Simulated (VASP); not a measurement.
# HPbNO4 (I-4) in VASP: relaxation of cell and atoms with PBE

Aim: the relaxation of cell and atoms of HPbNO4 with PBE.

Everything below comes from runs of VASP 6.6.1. Logs are shortened: lines on timing, memory, paths and dates and some standing lists are left out, and cuts for length are marked.

**1. The structure**

It takes space group I-4 (No. 82, tetragonal). Conventional cell: a = 4.668 Å, b = 4.668 Å, c = 7.225 Å, α = 90.00°, β = 90.00°, γ = 90.00°. H (site symmetry -4) is surrounded by 4 O at 2.23 Å. Around Pb (site symmetry -4) lie 4 O at 2.15 Å. Around N (site symmetry -4) lie 4 O at 1.72 Å. O (site symmetry 1) is surrounded by 1 N at 1.72 Å.

The cell was built by a generator and needn't be a form met in nature.

**2. Relaxation of cell and atoms, PBE**

Input file INCAR:

```
SYSTEM = HPbNO4
PREC = Normal ; ENCUT = 520
EDIFF = 1E-4 ; ISMEAR = 0
SIGMA = 0.15 ; LREAL = .False.
LASPH = .True. ; NELM = 60
ALGO = Fast ; ISIF = 3
LWAVE = .False. ; LCHARG = .False.
GGA = PE ; IBRION = 2
NSW = 24 ; EDIFFG = -0.08
```

Input file KPOINTS:

```
regular mesh
0
Gamma
  5 5 5
  0 0 0
```

Input file POSCAR:

```
HPbNO4
1.0
   -2.3339625600      2.3339625600      3.6126534000
    2.3339625600     -2.3339625600      3.6126534000
    2.3339625600      2.3339625600     -3.6126534000
H Pb N O
1 1 1 4
Direct
    0.7500000000      0.2500000000      0.5000000000
    0.5000000000      0.5000000000      0.0000000000
    0.0000000000      0.0000000000      0.0000000000
    0.2829999900      0.3984000100      0.4244000000
    0.6015999900      0.0259999900      0.8845999800
    0.9740000100      0.8585999900      0.5756000000
    0.1414000100      0.7170000100      0.1154000200
```

Potentials or basis: VASP PAW PBE potentials, release 64 (H, Pb_d, N, O).

Launch:

```sh
$ cat potpaw_PBE.64/H/POTCAR potpaw_PBE.64/Pb_d/POTCAR potpaw_PBE.64/N/POTCAR potpaw_PBE.64/O/POTCAR > POTCAR
$ mpirun -np 1 vasp_std > vasp.out
```

OUTCAR:

```text
SYSTEM = HPbNO4
   PREC = Normal
   ENCUT = 520
   EDIFF = 1E-4
   ISMEAR = 0
   LREAL = .False.
   LASPH = .True.
   NELM = 60
   ISIF = 3
   GGA = PE
   IBRION = 2
   NSW = 24
   EDIFFG = -0.08

 ion  position               nearest neighbor table
   1  0.750  0.250  0.500-
   2  0.500  0.500  0.000-   5 2.15   6 2.15   7 2.15   4 2.15   4 3.05   7 3.05   6 3.05   5 3.05

   3  0.000  0.000  0.000-   6 1.72   4 1.72   7 1.72   5 1.72
   4  0.283  0.398  0.424-   3 1.72   2 2.15   2 3.05
   5  0.602  0.026  0.885-   3 1.72   2 2.15   2 3.05
   6  0.974  0.859  0.576-   3 1.72   2 2.15   2 3.05
   7  0.141  0.717  0.115-   3 1.72   2 2.15   2 3.05

  LATTYP: Found a body centered tetragonal cell.
 ALAT       =     4.6679251200
 C/A-ratio  =     1.5478626187

  Lattice vectors:

 A1 = (  -2.3339625600,   2.3339625600,   3.6126534000)
 A2 = (   2.3339625600,  -2.3339625600,   3.6126534000)
 A3 = (   2.3339625600,   2.3339625600,  -3.6126534000)

Analysis of symmetry for initial positions (statically):
=====================================================================
 Subroutine PRICEL returns:
 Original cell was already a primitive cell.

 Routine SETGRP: Setting up the symmetry group for a
 body centered tetragonal supercell.

 Subroutine GETGRP returns: Found  4 space group operations
 (whereof  4 operations were pure point group operations)
 out of a pool of 16 trial point group operations.

The static configuration has the point symmetry S_4 .

Analysis of symmetry for dynamics (positions and initial velocities):
=====================================================================
 Subroutine PRICEL returns:
 Original cell was already a primitive cell.

 Routine SETGRP: Setting up the symmetry group for a
 body centered tetragonal supercell.

 Subroutine GETGRP returns: Found  4 space group operations
 (whereof  4 operations were pure point group operations)
 out of a pool of 16 trial point group operations.

The dynamic configuration has the point symmetry S_4 .

 Subroutine INISYM returns: Found  4 space group operations
 (whereof  4 operations are pure point group operations),
 and found     1 'primitive' translations

----------------------------------------------------------------------------------------

                                     Primitive cell

  volume of cell :      78.7180

  direct lattice vectors                    reciprocal lattice vectors
    -2.333962560  2.333962560  3.612653400     0.000000000  0.214227944  0.138402427
     2.333962560 -2.333962560  3.612653400     0.214227944  0.000000000  0.138402427
     2.333962560  2.333962560 -3.612653400     0.214227944  0.214227944  0.000000000

  length of vectors
     4.893467794  4.893467794  4.893467794     0.255046748  0.255046748  0.302964063

  position of ions in fractional coordinates (direct lattice)
     0.750000000  0.250000000  0.500000000
     0.500000000  0.500000000  0.000000000
     0.000000000  0.000000000  0.000000000
     0.282999990  0.398400010  0.424400000
     0.601599990  0.025999990  0.884599980
     0.974000010  0.858599990  0.575600000
     0.141400010  0.717000010  0.115400020

  ion indices of the primitive-cell ions
   primitive index   ion index
                 1           1
                 2           2
                 3           3
                 4           4
                 5           5
                 6           6
                 7           7

----------------------------------------------------------------------------------------

 KPOINTS: regular mesh

Automatic generation of k-mesh.
 Grid dimensions read from file:
 generate k-points for:    5    5    5

 Generating k-lattice:

  Cartesian coordinates                     Fractional coordinates (reciprocal lattice)
     0.000000000  0.042845589  0.027680485     0.200000000  0.000000000  0.000000000
     0.042845589  0.000000000  0.027680485     0.000000000  0.200000000  0.000000000
     0.042845589  0.042845589  0.000000000     0.000000000  0.000000000  0.200000000

  Length of vectors
     0.051009350  0.051009350  0.060592813

  Shift w.r.t. Gamma in fractional coordinates (k-lattice)
     0.000000000  0.000000000  0.000000000

 Subroutine IBZKPT returns following result:
 ===========================================

 Found     21 irreducible k-points:

 Following reciprocal coordinates:
            Coordinates               Weight
  0.000000  0.000000  0.000000      1.000000
  0.200000 -0.000000  0.000000      8.000000
  0.400000 -0.000000  0.000000      8.000000
  0.200000  0.200000  0.000000      8.000000
  0.400000  0.200000  0.000000      8.000000
 -0.200000 -0.400000 -0.000000      8.000000
[... 13 lines left out ...]
 -0.400000  0.400000  0.400000      4.000000
 -0.400000 -0.400000  0.400000      2.000000
   k-points           NKPTS =     21   k-points in BZ     NKDIM =     21   number of bands    NBANDS=     26
   number of dos      NEDOS =    301   number of ions     NIONS =      7
   total plane-waves  NPLWV =  21952
   dimension x,y,z NGX =    28 NGY =   28 NGZ =   28
   dimension x,y,z NGXF=    56 NGYF=   56 NGZF=   56
   ions per type =               1   1   1   4
   NGX,Y,Z   is equivalent  to a cutoff of   9.51,  9.51,  9.51 a.u.
   NGXF,Y,Z  is equivalent  to a cutoff of  19.02, 19.02, 19.02 a.u.
 SYSTEM =  HPbNO4
   PREC   = normal    normal or accurate (medium, high low for compatibility)
   ISTART =      0    job   : 0-new  1-cont  2-samecut
   ICHARG =      2    charge: 1-file 2-atom 10-const
   ISPIN  =      1    spin polarized calculation?
   LNONCOLLINEAR =      F non collinear calculations
   LSORBIT =      F    spin-orbit coupling
   LASPH  =      T    aspherical Exc in radial PAW
   ENCUT  =  520.0 eV  38.22 Ry    6.18 a.u.   9.10  9.10  9.10*2*pi/ulx,y,z
   NELM   =     60;   NELMIN=  2; NELMDL= -5     # of ELM steps
   EDIFF  = 0.1E-03   stopping-criterion for ELM
   LREAL  =      F    real-space projection
   EDIFFG = -.8E-01   stopping-criterion for IOM
   NSW    =     24    number of steps for IOM
   IBRION =      2    ionic relax: 0-MD 1-quasi-New 2-CG
   NFREE  =      1    steps in history (QN), initial steepest desc. (CG)
   ISIF   =      3    stress and relaxation
   ISYM   =      2    0-nonsym 1-usesym 2-fastsym
   POTIM  = 0.5000    time-step for ionic-motion
   TEBEG  =    0.0;   TEEND  =   0.0 temperature during run
   PSTRESS=    0.0 pullay stress
   NELECT =      44.0000    total number of electrons
   NUPDOWN=      -1.0000    fix difference up-down
   EMIN   =  10.00;   EMAX   =-10.00  energy-range for DOS
   EFERMI =   0.00;   METHOD = LEGACY
   ISMEAR =     0;   SIGMA  =   0.15  broadening in eV -4-tet -1-fermi 0-gaus
   EFERMI_NEDOS =   21; number of points for ismear=-14 and -15
   IALGO  =     68    algorithm
   IMIX   =      4    mixing-type and parameters
     AMIX     =   0.40;   BMIX     =  1.00
     AMIX_MAG =   1.60;   BMIX_MAG =  1.00
  volume/ion in A,a.u.               =      11.25        75.89
  Fermi-wavevector in a.u.,A,eV,Ry     =   1.348552  2.548394 24.743454  1.818593
  Thomas-Fermi vector in A             =   2.476212
   LORBIT       =      0    0 simple, 1 ext, 2 COOP (PROOUT), +10 PAW based schemes
   GGA     = PE    functional components
   LHFCALC =     F    Hartree Fock is set to
   AEXX    =    0.0000 exact exchange contribution
   IVDW    =     0    specifies the selected vdW correction
   LEPSILON=     F    determine dielectric tensor
   LRPA    =     F    only Hartree local field effects (RPA)
 conjugate gradient relaxation of ions
 non-spin polarized calculation
 RMM-DIIS sequential band-by-band and
 Gauss-broadening in eV      SIGMA  =   0.15
  energy-cutoff  :      520.00
  volume of cell :       78.72
 maximum number of plane-waves:      2162
   NGX = 19   NGY = 19   NGZ = 19

--------------------------------------- Ionic step        1  -------------------------------------------

 number of electron      43.9999986 magnetization

 Free energy of the ion-electron system (eV)
  ---------------------------------------------------
  ext. energy  EPLUGINS =         0.00000000
  ---------------------------------------------------
  free energy    TOTEN  =       -29.64501406 eV

  energy without entropy =      -29.60686504  energy(sigma->0) =      -29.62593955

------------------------ aborting loop because EDIFF is reached ----------------------------------------

  FORCE on cell =-STRESS in cart. coord.  units (eV):
  Direction    XX          YY          ZZ          XY          YZ          ZX
  --------------------------------------------------------------------------------------
  -------------------------------------------------------------------------------------
  Total       -0.5979538     -0.5979538     -0.4004609      0.0000006      0.0000000      0.0000000
  in kB      -12.1703803    -12.1703803     -8.1507332      0.0000121      0.0000000      0.0000000
  external PRESSURE =     -10.8304979 kB  Pullay stress =       0.0000000 kB
[... 104 lines left out ...]
  FREE ENERGIE OF THE ION-ELECTRON SYSTEM (eV)
  ---------------------------------------------------
  free  energy   TOTEN  =       -33.8377627139 eV

  energy  without entropy=      -33.8289112628  energy(sigma->0) =      -33.83333699

 E-fermi :   3.3575     XC(G=0):  -9.8631

 val. band max:        2.6596176798   @ k =  -0.2000   0.4000   0.2000
 cond. band min:       4.2075011494   @ k =   0.4000   0.2000   0.0000
 fundamental gap:      1.5478834696
 Fermi energy:         3.3574653809

 k-point     1 :       0.0000    0.0000    0.0000
  band No.  band energies     occupation
      1     -22.1667      2.00000
      2     -16.2188      2.00000
      3     -16.2188      2.00000
      4     -16.1911      2.00000
      5     -12.7673      2.00000
      6     -12.7386      2.00000
[... 598 lines left out ...]
     25       7.6549      0.00000
     26       8.4240      0.00000

 E-fermi :   3.6681     XC(G=0): -10.0238

 val. band max:        3.0196548685   @ k =  -0.2000   0.4000   0.2000
 cond. band min:       4.8518147478   @ k =   0.4000  -0.0000   0.0000
 fundamental gap:      1.8321598793
 Fermi energy:         3.6681062807

 k-point     1 :       0.0000    0.0000    0.0000
  band No.  band energies     occupation
      1     -21.6499      2.00000
      2     -15.8737      2.00000
      3     -15.8737      2.00000
      4     -15.8599      2.00000
      5     -12.3275      2.00000
      6     -12.2999      2.00000
[... 598 lines left out ...]
     25       8.0076      0.00000
     26       8.7593      0.00000

[... ionic steps 4 to 20 ...]

--------------------------------------- Ionic step       21  -------------------------------------------

 number of electron      43.9999983 magnetization

------------------------ aborting loop because EDIFF is reached ----------------------------------------

  FORCE on cell =-STRESS in cart. coord.  units (eV):
  Direction    XX          YY          ZZ          XY          YZ          ZX
  --------------------------------------------------------------------------------------
  -------------------------------------------------------------------------------------
  Total        0.1279059      0.1279059      0.4278497      0.0000008      0.0000000      0.0000000
  in kB        2.6673185      2.6673185      8.9222711      0.0000171      0.0000000      0.0000000
  external PRESSURE =       4.7523027 kB  Pullay stress =       0.0000000 kB
[... 67 lines left out ...]
  energy  without entropy=      -36.4451050398  energy(sigma->0) =      -36.44510504

--------------------------------------- Ionic step       23  -------------------------------------------

 number of electron      43.9999988 magnetization

 Free energy of the ion-electron system (eV)
  ---------------------------------------------------
  ext. energy  EPLUGINS =         0.00000000
  ---------------------------------------------------
  free energy    TOTEN  =       -36.44789899 eV

  energy without entropy =      -36.44789899  energy(sigma->0) =      -36.44789899

 E-fermi :   4.1456     XC(G=0): -10.2313

 val. band max:        3.4002087034   @ k =  -0.4000   0.4000   0.4000
 cond. band min:       6.3583657066   @ k =   0.4000  -0.0000   0.0000
 fundamental gap:      2.9581570032
 Fermi energy:         4.1456322200

 k-point     1 :       0.0000    0.0000    0.0000
  band No.  band energies     occupation
      1     -21.2950      2.00000
      2     -15.4125      2.00000
      3     -15.4117      2.00000
      4     -15.4117      2.00000
      5     -11.7798      2.00000
      6     -11.7747      2.00000
[... 632 lines left out ...]
  FREE ENERGIE OF THE ION-ELECTRON SYSTEM (eV)
  ---------------------------------------------------
  free  energy   TOTEN  =       -36.4478989889 eV

  energy  without entropy=      -36.4478989889  energy(sigma->0) =      -36.44789899

 reached required accuracy - stopping structural energy minimisation
```

Wall time 11 min (1 thread of Intel Xeon Platinum 8175M at 2.50GHz (Skylake/Cascade Lake), shared host); peak memory 0.19 GiB.

Results:

| Item | Value |
| --- | --- |
| Free energy | -36.4479 eV |
| Relaxed volume | 11.01 Å³/atom |
| Relaxed cell | a = 4.726 Å, b = 4.726 Å, c = 4.726 Å, α = 117.64°, β = 117.64°, γ = 94.14° |
| Space group after relaxing (to 0.05 Å) | I-4 (No. 82) |
| Energy gained by relaxing | 971.8 meV/atom |
| Ionic steps | 23 |
| Pressure after relaxing | 0.1 GPa |
| Largest force after relaxing | 0.037 eV/Å |
| Band gap on the k mesh | 2.96 eV, indirect (least direct gap 3.09 eV) |

Forces on the atoms (eV/Å):
```
H    0.000  0.000  0.000
Pb   0.000  0.000  0.000
N    0.000  0.000  0.000
O    0.034  0.015 -0.005
O    0.015 -0.034  0.005
O   -0.034 -0.015 -0.005
O   -0.015  0.034  0.005
```

Stress tensor (GPa, compression positive):
```
-0.14  0.00  0.00
 0.00 -0.14  0.00
 0.00  0.00  0.45
```

The path:
```csv
step,energy change (eV),largest force (eV/Å),pressure (GPa),volume (Å³)
1,0.0000,2.7302,-1.08,78.72
2,-1.9166,4.5297,-3.84,77.86
3,-4.1927,5.0949,14.96,75.40
4,-4.6413,2.5546,-1.04,76.61
5,-5.0061,1.2624,2.59,76.19
6,-5.0248,1.1969,3.90,76.07
7,-5.4017,3.5551,10.24,79.34
8,-5.4588,2.5600,8.13,78.54
9,-5.9078,1.2820,0.52,82.30
10,-5.9890,0.8773,-3.28,84.43
11,-5.9905,0.8587,-3.66,84.67
12,-6.0790,0.7813,-3.61,83.79
13,-6.2948,0.7752,-3.40,81.19
14,-6.4119,1.5388,-1.19,76.12
15,-6.4316,1.2321,-2.16,77.69
16,-6.5261,0.9181,0.49,76.33
17,-6.6008,0.4956,5.74,73.77
18,-6.6867,0.4069,4.14,74.60
19,-6.7907,0.3501,-0.69,77.09
20,-6.7911,0.3303,-0.41,76.92
21,-6.7999,0.1348,0.48,76.83
22,-6.8001,0.1490,0.57,76.81
23,-6.8029,0.0374,0.06,77.09
```

Final structure:
```
H Pb N O
1.0
    -2.44691    2.44691    3.21899
     2.44691   -2.44691    3.21899
     2.44691    2.44691   -3.21899
H Pb N O
1 1 1 4
Cartesian
  0.0000 2.4469 1.6095
  0.0000 0.0000 3.2190
  2.4469 -2.4469 3.2190
  0.5016 1.0288 0.8202
  -1.4181 1.9453 2.3988
  -0.5016 3.8650 0.8202
  1.4181 2.9485 2.3988
```

Caveat: spin-orbit coupling is left out, which as a rule narrows the gap of such compounds by several tenths of an eV; an odd mesh through Γ misses points on the zone boundary, where band edges often lie; the relaxation stopped at a loose force limit of 0.08 eV/Å, so its end isn't a converged minimum.
